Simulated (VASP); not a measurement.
OSZICAR of a VASP run on CdF₂:

OSZICAR:
```
       N       E                     dE             d eps       ncg     rms          rms(c)
DAV:   1    -0.641651311487E+02   -0.64165E+02   -0.10492E-05  1714   0.566E-02    0.601E-03
DAV:   2    -0.641651315012E+02   -0.35249E-06   -0.79840E-06  1780   0.176E-02    0.288E-03
DAV:   3    -0.641651312515E+02    0.24961E-06   -0.16474E-07  1126   0.610E-03    0.204E-03
DAV:   4    -0.641651310767E+02    0.17480E-06   -0.31388E-07  1124   0.747E-03
   1 F= -.64165131E+02 E0= -.64165131E+02  d E =-.246085E-15
```

Problem. Which electronic solver shows in the log?

Solution. It is blocked Davidson (ALGO = Normal, or the opening steps of other solvers). The INCAR had ALGO = Normal.

Problem. Can the final energy be trusted as converged?

Solution. The run converged. It stopped with EDIFF = 1E-6, NELM = 100 (PBE GGA, plane waves, VASP's PBE PAW potentials (set 64)).

The cell is a thin slab with vacuum, built from CdF2 (fluorite): (110) face.
